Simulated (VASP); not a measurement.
# Tl2Te (Cmmm) in VASP: notebook

The runs below take Tl2Te through single point, with r2SCAN, PBE0.

Program: VASP 6.6.1. These are calculated values, not measurements. Logs are shortened: lines on timing, memory, paths and dates and some standing lists are left out, and cuts for length are marked.

**1. The cell of the first run**

It takes space group Cmmm (No. 65, orthorhombic). The conventional cell has a = 6.499 Å, b = 6.514 Å, c = 5.136 Å, α = 90.00°, β = 90.00°, γ = 90.00°. Within 3.9 Å of Tl (site symmetry m2m) lie 4 Tl at 2.95 to 3.57 Å and 2 Te at 2.96 Å. Te (site symmetry mmm) has 4 Tl at 2.96 Å within 3.9 Å.

**2. Single point, r2SCAN**

Contents of POSCAR:

```
Tl2Te
1.0
    3.2495418200     -3.2568881000      0.0000000000
    3.2495418200      3.2568881000      0.0000000000
    0.0000000000      0.0000000000      5.1359339700
Tl Te
2 1
Direct
    0.2263079800      0.7736920200      0.5000000000
    0.7736920200      0.2263079800      0.5000000000
    0.0000000000      0.0000000000      0.0000000000
```

Contents of INCAR.step1:

```
SYSTEM = Tl2Te
ALGO     = Normal         ! electronic algorithm
EDIFF    = 1E-4           ! SCF threshold, eV
ENCUT    = 520            ! plane-wave cutoff, eV
GGA      = PE             ! functional
ISMEAR   = 0              ! smearing method
LASPH    = .True.         ! aspherical terms in the spheres
LCHARG   = .False.        ! write CHGCAR
LREAL    = .False.        ! projectors in reciprocal space
LWAVE    = .True.         ! write WAVECAR
NBANDS   = 23             ! bands
NELM     = 100            ! most SCF steps
PREC     = Accurate       ! precision mode
SIGMA    = 0.05           ! smearing width, eV
```

Contents of INCAR.step2:

```
SYSTEM = Tl2Te
ALGO     = Normal         ! electronic algorithm
EDIFF    = 1E-7           ! SCF threshold, eV
ENCUT    = 520            ! plane-wave cutoff, eV
ISIF     = 2              ! what is computed and relaxed
ISMEAR   = 0              ! smearing method
ISTART   = 1            
LASPH    = .True.         ! aspherical terms in the spheres
LCHARG   = .False.        ! write CHGCAR
LMIXTAU  = .True.       
LREAL    = .False.        ! projectors in reciprocal space
LWAVE    = .False.        ! write WAVECAR
METAGGA  = R2SCAN         ! meta-GGA
NBANDS   = 23             ! bands
NELM     = 100            ! most SCF steps
PREC     = Accurate       ! precision mode
SIGMA    = 0.05           ! smearing width, eV
```

Contents of KPOINTS:

```
k-points
0
Gamma
  5 5 5
  0 0 0
```

Potentials or basis: VASP PAW PBE potentials, release 64 (Tl_d, Te).

On the command line:

```console
cat potpaw_PBE.64/Tl_d/POTCAR potpaw_PBE.64/Te/POTCAR > POTCAR
cp INCAR.step1 INCAR
mpirun -np 1 vasp_std > vasp.out
cp INCAR.step2 INCAR
mpirun -np 1 vasp_std > vasp.out
```

OUTCAR:

```text
SYSTEM = Tl2Te
   EDIFF = 1E-7
   ENCUT = 520
   ISIF = 2
   ISMEAR = 0
   ISTART = 1
   LASPH = .True.
   LREAL = .False.
   METAGGA = R2SCAN
   NELM = 100
   PREC = Accurate

 ion  position               nearest neighbor table
   1  0.226  0.774  0.500-   2 2.95   3 2.96   3 2.96   2 3.26   2 3.26   2 3.57
   2  0.774  0.226  0.500-   1 2.95   3 2.96   3 2.96   1 3.26   1 3.26   1 3.57
   3  0.000  0.000  0.000-   1 2.96   2 2.96   1 2.96   2 2.96

  LATTYP: Found a base centered orthorhombic cell.
 ALAT       =     6.4990836400
 B/A-ratio  =     1.0022607126
 C/A-ratio  =     0.7902550966

  Lattice vectors:

 A1 = (   3.2495418200,  -3.2568881000,   0.0000000000)
 A2 = (   3.2495418200,   3.2568881000,   0.0000000000)
 A3 = (   0.0000000000,   0.0000000000,   5.1359339700)

Analysis of symmetry for initial positions (statically):
=====================================================================
 Subroutine PRICEL returns:
 Original cell was already a primitive cell.

 Routine SETGRP: Setting up the symmetry group for a
 base centered orthorhombic supercell.

 Subroutine GETGRP returns: Found  8 space group operations
 (whereof  8 operations were pure point group operations)
 out of a pool of  8 trial point group operations.

The static configuration has the point symmetry D_2h.

Analysis of symmetry for dynamics (positions and initial velocities):
=====================================================================
 Subroutine PRICEL returns:
 Original cell was already a primitive cell.

 Routine SETGRP: Setting up the symmetry group for a
 base centered orthorhombic supercell.

 Subroutine GETGRP returns: Found  8 space group operations
 (whereof  8 operations were pure point group operations)
 out of a pool of  8 trial point group operations.

The dynamic configuration has the point symmetry D_2h.

 Subroutine INISYM returns: Found  8 space group operations
 (whereof  8 operations are pure point group operations),
 and found     1 'primitive' translations

----------------------------------------------------------------------------------------

                                     Primitive cell

  volume of cell :     108.7112

  direct lattice vectors                    reciprocal lattice vectors
     3.249541820 -3.256888100  0.000000000     0.153867846 -0.153520780  0.000000000
     3.249541820  3.256888100  0.000000000     0.153867846  0.153520780  0.000000000
     0.000000000  0.000000000  5.135933970     0.000000000  0.000000000  0.194706553

  length of vectors
     4.600743650  4.600743650  5.135933970     0.217356720  0.217356720  0.194706553

  position of ions in fractional coordinates (direct lattice)
     0.226307980  0.773692020  0.500000000
     0.773692020  0.226307980  0.500000000
     0.000000000  0.000000000  0.000000000

  ion indices of the primitive-cell ions
   primitive index   ion index
                 1           1
                 2           2
                 3           3

----------------------------------------------------------------------------------------

 KPOINTS: k-points

Automatic generation of k-mesh.
 Grid dimensions read from file:
 generate k-points for:    5    5    5

 Generating k-lattice:

  Cartesian coordinates                     Fractional coordinates (reciprocal lattice)
     0.030773569 -0.030704156  0.000000000     0.200000000  0.000000000  0.000000000
     0.030773569  0.030704156  0.000000000     0.000000000  0.200000000  0.000000000
     0.000000000  0.000000000  0.038941311     0.000000000  0.000000000  0.200000000

  Length of vectors
     0.043471344  0.043471344  0.038941311

  Shift w.r.t. Gamma in fractional coordinates (k-lattice)
     0.000000000  0.000000000  0.000000000

 Subroutine IBZKPT returns following result:
 ===========================================

 Found     27 irreducible k-points:

 Following reciprocal coordinates:
            Coordinates               Weight
  0.000000  0.000000  0.000000      1.000000
  0.200000  0.000000  0.000000      4.000000
  0.400000  0.000000  0.000000      4.000000
  0.200000  0.200000  0.000000      2.000000
  0.400000  0.200000  0.000000      4.000000
 -0.400000  0.200000  0.000000      4.000000
[... 16 lines left out ...]
  0.400000  0.200000  0.400000      8.000000
 -0.400000  0.200000  0.400000      8.000000
 [... further k-points ...]
   k-points           NKPTS =     27   k-points in BZ     NKDIM =     27   number of bands    NBANDS=     23
   number of dos      NEDOS =    301   number of ions     NIONS =      3
   total plane-waves  NPLWV =  51840
   dimension x,y,z NGX =    36 NGY =   36 NGZ =   40
   dimension x,y,z NGXF=    72 NGYF=   72 NGZF=   80
   ions per type =               2   1
   NGX,Y,Z   is equivalent  to a cutoff of  13.01, 13.01, 12.95 a.u.
   NGXF,Y,Z  is equivalent  to a cutoff of  26.02, 26.02, 25.90 a.u.
 SYSTEM =  Tl2Te
   PREC   = accura    normal or accurate (medium, high low for compatibility)
   ISTART =      1    job   : 0-new  1-cont  2-samecut
   ICHARG =      0    charge: 1-file 2-atom 10-const
   ISPIN  =      1    spin polarized calculation?
   LNONCOLLINEAR =      F non collinear calculations
   LSORBIT =      F    spin-orbit coupling
   LASPH  =      T    aspherical Exc in radial PAW
   ENCUT  =  520.0 eV  38.22 Ry    6.18 a.u.   8.55  8.55  9.55*2*pi/ulx,y,z
   NELM   =    100;   NELMIN=  2; NELMDL=  0     # of ELM steps
   EDIFF  = 0.1E-06   stopping-criterion for ELM
   LREAL  =      F    real-space projection
   EDIFFG = 0.1E-05   stopping-criterion for IOM
   NSW    =      0    number of steps for IOM
   IBRION =     -1    ionic relax: 0-MD 1-quasi-New 2-CG
   NFREE  =      0    steps in history (QN), initial steepest desc. (CG)
   ISIF   =      2    stress and relaxation
   ISYM   =      2    0-nonsym 1-usesym 2-fastsym
   POTIM  = 0.5000    time-step for ionic-motion
   TEBEG  =    0.0;   TEEND  =   0.0 temperature during run
   PSTRESS=    0.0 pullay stress
   NELECT =      32.0000    total number of electrons
   NUPDOWN=      -1.0000    fix difference up-down
   EMIN   =  10.00;   EMAX   =-10.00  energy-range for DOS
   EFERMI =   0.00;   METHOD = LEGACY
   ISMEAR =     0;   SIGMA  =   0.05  broadening in eV -4-tet -1-fermi 0-gaus
   EFERMI_NEDOS =   21; number of points for ismear=-14 and -15
   IALGO  =     38    algorithm
   IMIX   =      4    mixing-type and parameters
     AMIX     =   0.40;   BMIX     =  1.00
     AMIX_MAG =   1.60;   BMIX_MAG =  1.00
  volume/ion in A,a.u.               =      36.24       244.54
  Fermi-wavevector in a.u.,A,eV,Ry     =   1.089014  2.057938 16.135842  1.185951
  Thomas-Fermi vector in A             =   2.225208
   LORBIT       =      0    0 simple, 1 ext, 2 COOP (PROOUT), +10 PAW based schemes
   METAGGA = R2SCAN    functional components
   LHFCALC =     F    Hartree Fock is set to
   AEXX    =    0.0000 exact exchange contribution
   IVDW    =     0    specifies the selected vdW correction
   LEPSILON=     F    determine dielectric tensor
   LRPA    =     F    only Hartree local field effects (RPA)
 non-spin polarized calculation
 Gauss-broadening in eV      SIGMA  =   0.05
  energy-cutoff  :      520.00
  volume of cell :      108.71
 maximum number of plane-waves:      2947
 NGX is ok and might be reduce to    36
   NGX = 17   NGY = 17   NGZ = 19

 number of electron      31.9999997 magnetization

 Free energy of the ion-electron system (eV)
  ---------------------------------------------------
  ext. energy  EPLUGINS =         0.00000000
  ---------------------------------------------------
  free energy    TOTEN  =      -131.50280389 eV

  energy without entropy =     -131.50118946  energy(sigma->0) =     -131.50199668

 E-fermi :   4.2988     XC(G=0):  -9.2208

 val. band max:        4.2936925701   @ k =   0.0000   0.0000   0.2000
 cond. band min:       4.3118741078   @ k =  -0.2000   0.2000   0.0000
 fundamental gap:      0.0181815376
 Fermi energy:         4.2988343097

 k-point     1 :       0.0000    0.0000    0.0000
  band No.  band energies     occupation
      1      -8.5715      2.00000
      2      -8.2851      2.00000
      3      -8.1530      2.00000
      4      -8.0622      2.00000
      5      -7.7726      2.00000
      6      -7.5644      2.00000
[... 15 lines left out ...]
     22      11.4305      0.00000
     23      11.9521      0.00000

 k-point     2 :       0.2000    0.0000    0.0000
  band No.  band energies     occupation
      1      -8.5037      2.00000
      2      -8.2469      2.00000
      3      -8.0917      2.00000
      4      -8.0527      2.00000
      5      -7.7549      2.00000
      6      -7.6478      2.00000
[... 15 lines left out ...]
     22      10.6763      0.00000
     23      10.9479      0.00000

 k-point     3 :       0.4000    0.0000    0.0000
  band No.  band energies     occupation
      1      -8.3665      2.00000
      2      -8.1610      2.00000
      3      -8.0359      2.00000
      4      -7.9640      2.00000
      5      -7.7372      2.00000
      6      -7.7095      2.00000
[... 15 lines left out ...]
     22      11.5900      0.00000
     23      12.0379      0.00000

 k-point     4 :       0.2000    0.2000    0.0000
  band No.  band energies     occupation
      1      -8.4767      2.00000
      2      -8.2547      2.00000
      3      -8.0814      2.00000
      4      -8.0442      2.00000
      5      -7.6931      2.00000
      6      -7.6791      2.00000
[... 15 lines left out ...]
     22      10.5350      0.00000
     23      12.3231      0.00000

 k-point     5 :       0.4000    0.2000    0.0000
  band No.  band energies     occupation
      1      -8.3664      2.00000
      2      -8.2051      2.00000
      3      -8.0793      2.00000
      4      -7.9297      2.00000
      5      -7.8485      2.00000
      6      -7.7396      2.00000
[... 434 lines left out ...]
 k-point    22 :       0.2000    0.2000    0.4000
  band No.  band energies     occupation
      1      -8.4846      2.00000
      2      -8.3942      2.00000
      3      -8.0423      2.00000
      4      -7.8825      2.00000
      5      -7.6832      2.00000
      6      -7.6669      2.00000
[... 15 lines left out ...]
     22      11.2064      0.00000
     23      11.7484      0.00000

 k-point    23 :       0.4000    0.2000    0.4000
  band No.  band energies     occupation
      1      -8.4767      2.00000
      2      -8.2970      2.00000
      3      -7.9261      2.00000
      4      -7.8620      2.00000
      5      -7.7597      2.00000
      6      -7.7281      2.00000
[... 15 lines left out ...]
     22      11.3561      0.00000
     23      11.9527      0.00000

 k-point    24 :      -0.4000    0.2000    0.4000
  band No.  band energies     occupation
      1      -8.4584      2.00000
      2      -8.2255      2.00000
      3      -7.9879      2.00000
      4      -7.8979      2.00000
      5      -7.8118      2.00000
      6      -7.6363      2.00000
[... 15 lines left out ...]
     22      11.3877      0.00000
     23      12.2222      0.00000

 [... further k-points ...]

------------------------ aborting loop because EDIFF is reached ----------------------------------------

  FORCE on cell =-STRESS in cart. coord.  units (eV):
  Direction    XX          YY          ZZ          XY          YZ          ZX
  --------------------------------------------------------------------------------------
  -------------------------------------------------------------------------------------
  Total       -0.0622709      5.2467225      3.3222582     -0.0000000      0.0000000      0.0000000
  in kB       -0.9177429     77.3257747     48.9631742     -0.0000000      0.0000000      0.0000000
  external PRESSURE =      41.7904020 kB  Pullay stress =       0.0000000 kB

 VOLUME and BASIS-vectors are now :
 -----------------------------------------------------------------------------
  energy-cutoff  :      520.00
  volume of cell :      108.71
      direct lattice vectors                 reciprocal lattice vectors
     3.249541820 -3.256888100  0.000000000     0.153867846 -0.153520780  0.000000000
     3.249541820  3.256888100  0.000000000     0.153867846  0.153520780  0.000000000
     0.000000000  0.000000000  5.135933970     0.000000000  0.000000000  0.194706553

 POSITION                                       TOTAL-FORCE (eV/Angst)
 -----------------------------------------------------------------------------------
      3.24954      1.78277      2.56797         0.000000     -1.911997      0.000000
      3.24954     -1.78277      2.56797         0.000000      1.911997      0.000000
      0.00000      0.00000      0.00000         0.000000      0.000000      0.000000
 -----------------------------------------------------------------------------------
    total drift:                                0.000000      0.000000     -0.000000

  FREE ENERGIE OF THE ION-ELECTRON SYSTEM (eV)
  ---------------------------------------------------
  free  energy   TOTEN  =      -131.5028038916 eV

  energy  without entropy=     -131.5011894598  energy(sigma->0) =     -131.50199668
```

It took 90 s on 1 thread of Intel Xeon 6975P-C (Granite Rapids), shared host; peak memory 0.26 GiB.

What came out:

```yaml
Free_energy: -131.5028 eV
Pressure: 4.2 GPa
Largest_force: 1.912 eV/Å
Band_gap_on_the_k_mesh: zero (bands 16 and 17 overlap by 1.47 eV)
```

Forces in eV/Å, atoms in the order of the input:
```
Tl   0.000 -1.912  0.000
Tl   0.000  1.912  0.000
Te   0.000  0.000  0.000
```

Caveat: the cell stands under pressure; the PAW data sets were made with another functional, which shifts forces and pressure a little; spin-orbit coupling is left out, which moves the levels of the heavy elements.

**3. Single point, r2SCAN**

POSCAR is that of step 2.

Contents of INCAR.step1:

```
  PREC = Accurate
  ENCUT = 520
  ISMEAR = 0
  SIGMA = 0.025
  LREAL = F
  LASPH = T
  NELM = 100
  NBANDS = 23
  GGA = PE
  ALGO = Normal
  EDIFF = 1E-4
  LWAVE = T
  LCHARG = F
```

Contents of INCAR.step2:

```
  PREC = Accurate
  ENCUT = 520
  EDIFF = 1E-6
  ISMEAR = 0
  SIGMA = 0.025
  LREAL = F
  LASPH = T
  NELM = 100
  ALGO = Normal
  ISIF = 2
  LWAVE = F
  LCHARG = F
  METAGGA = R2SCAN
  LMIXTAU = T
  NBANDS = 23
  ISTART = 1
```

Contents of KPOINTS:

```
Automatic mesh
0
Gamma
  5 5 5
```

Potentials or basis: VASP PAW PBE potentials, release 64 (Tl_d, Te).

On the command line:

```console
cat potpaw_PBE.64/Tl_d/POTCAR potpaw_PBE.64/Te/POTCAR > POTCAR
cp INCAR.step1 INCAR
mpirun -np 1 vasp_std > vasp.out
cp INCAR.step2 INCAR
mpirun -np 1 vasp_std > vasp.out
```

Run time: 69 s. Hardware: 1 thread of Intel Xeon 6975P-C (Granite Rapids), shared host; peak memory 0.26 GiB.

The run converged. Its results:

| Item | Value |
| --- | --- |
| Free energy | -131.5021 eV |
| Pressure | 4.2 GPa |
| Largest force | 1.907 eV/Å |
| Band gap on the k mesh | zero (bands 16 and 17 overlap by 1.47 eV) |

Forces in eV/Å, atoms in the order of the input:
```
Tl   0.000 -1.907  0.000
Tl   0.000  1.907  0.000
Te   0.000  0.000  0.000
```

Stress tensor (GPa, compression positive):
```
-0.12  0.00  0.00
 0.00  7.77  0.00
 0.00  0.00  4.91
```

Levels at points of the mesh, in eV from the Fermi level:
```tsv
k point	band 12	band 13	band 14	band 15	band 16	band 17	band 18	band 19	band 20	band 21
(0.00, 0.00, 0.00)	-6.44	-3.93	-3.61	-1.02	0.33	0.52	1.20	4.33	5.72	6.15
```

Caveat: the cell stands under pressure; the PAW data sets were made with another functional, which shifts forces and pressure a little; spin-orbit coupling is left out, which moves the levels of the heavy elements.

**4. Single point, r2SCAN**

POSCAR is that of step 3.

Contents of INCAR.step1:

```
SYSTEM = Tl2Te
PREC = Accurate
ENCUT = 520
ISMEAR = 0
SIGMA = 0.01
LREAL = .FALSE.
LASPH = .TRUE.
NELM = 100
NBANDS = 23
GGA = PE
ALGO = Normal
EDIFF = 1E-4
LWAVE = .TRUE.
LCHARG = .FALSE.
```

Contents of INCAR.step2:

```
SYSTEM = Tl2Te
PREC = Accurate
ENCUT = 520
EDIFF = 1E-6
ISMEAR = 0
SIGMA = 0.01
LREAL = .FALSE.
LASPH = .TRUE.
NELM = 100
ALGO = Normal
ISIF = 2
LWAVE = .FALSE.
LCHARG = .FALSE.
METAGGA = R2SCAN
LMIXTAU = .TRUE.
NBANDS = 23
ISTART = 1
```

Contents of KPOINTS:

```
regular mesh
0
G
  5 5 5
  0 0 0
```

On the command line:

```console
cat potpaw_PBE.64/Tl_d/POTCAR potpaw_PBE.64/Te/POTCAR > POTCAR
cp INCAR.step1 INCAR
mpirun -np 1 vasp_std > vasp.out
cp INCAR.step2 INCAR
mpirun -np 1 vasp_std > vasp.out
```

Wall time 80 s (1 thread of Intel Xeon 6975P-C (Granite Rapids), shared host); peak memory 0.26 GiB.

It converged, with:

```yaml
Free_energy: -131.5019 eV
Pressure: 4.2 GPa
Largest_force: 1.903 eV/Å
Band_gap_on_the_k_mesh: zero (bands 16 and 17 overlap by 1.47 eV)
```

Forces in eV/Å, atoms in the order of the input:
```
Tl   0.000 -1.903  0.000
Tl   0.000  1.903  0.000
Te   0.000  0.000  0.000
```

Stress tensor (GPa, compression positive):
```
-0.15  0.00  0.00
 0.00  7.78  0.00
 0.00  0.00  4.94
```

Levels at points of the mesh, in eV from the Fermi level:
| k point | band 12 | band 13 | band 14 | band 15 | band 16 | band 17 | band 18 | band 19 | band 20 | band 21 |
| --- | --- | --- | --- | --- | --- | --- | --- | --- | --- | --- |
| (0.00, 0.00, 0.00) | -6.44 | -3.93 | -3.61 | -1.01 | 0.33 | 0.52 | 1.20 | 4.33 | 5.72 | 6.15 |

Caveat: the cell stands under pressure; the PAW data sets were made with another functional, which shifts forces and pressure a little; spin-orbit coupling is left out, which moves the levels of the heavy elements.

**5. Single point, r2SCAN**

POSCAR is that of step 4.

Contents of INCAR.step1:

```
SYSTEM = Tl2Te
PREC = Accurate ; ENCUT = 520
ISMEAR = 0 ; SIGMA = 0.005
LREAL = .False. ; LASPH = .True.
NELM = 100 ; NBANDS = 23
GGA = PE ; ALGO = Normal
EDIFF = 1E-4 ; LWAVE = .True.
LCHARG = .False.
```

Contents of INCAR.step2:

```
SYSTEM = Tl2Te
PREC = Accurate ; ENCUT = 520
EDIFF = 1E-6 ; ISMEAR = 0
SIGMA = 0.005 ; LREAL = .False.
LASPH = .True. ; NELM = 100
ALGO = Normal ; ISIF = 2
LWAVE = .False. ; LCHARG = .False.
METAGGA = R2SCAN ; LMIXTAU = .True.
NBANDS = 23 ; ISTART = 1
```

Contents of KPOINTS:

```
regular mesh
0
Gamma
  5 5 5
  0 0 0
```

On the command line:

```console
cat potpaw_PBE.64/Tl_d/POTCAR potpaw_PBE.64/Te/POTCAR > POTCAR
cp INCAR.step1 INCAR
mpirun -np 1 vasp_std > vasp.out
cp INCAR.step2 INCAR
mpirun -np 1 vasp_std > vasp.out
```

It took 79 s on 1 thread of Intel Xeon 6975P-C (Granite Rapids), shared host; peak memory 0.26 GiB.

It converged, with:

| Property | Result |
| --- | --- |
| Free energy | -131.5018 eV |
| Pressure | 4.2 GPa |
| Largest force | 1.903 eV/Å |
| Band gap on the k mesh | zero (bands 16 and 17 overlap by 1.47 eV) |

Forces in eV/Å, atoms in the order of the input:
```
Tl   0.000 -1.903  0.000
Tl   0.000  1.903  0.000
Te   0.000  0.000  0.000
```

Stress tensor (GPa, compression positive):
```
-0.15  0.00  0.00
 0.00  7.78  0.00
 0.00  0.00  4.95
```

Levels at points of the mesh, in eV from the Fermi level:
```csv
k point,band 14,band 15,band 16,band 17,band 18,band 19
"(0.00, 0.00, 0.00)",-3.61,-1.01,0.33,0.52,1.20,4.33
```

Caveat: the cell stands under pressure; the PAW data sets were made with another functional, which shifts forces and pressure a little; spin-orbit coupling is left out, which moves the levels of the heavy elements.

(Continued in part 2 of 2.)
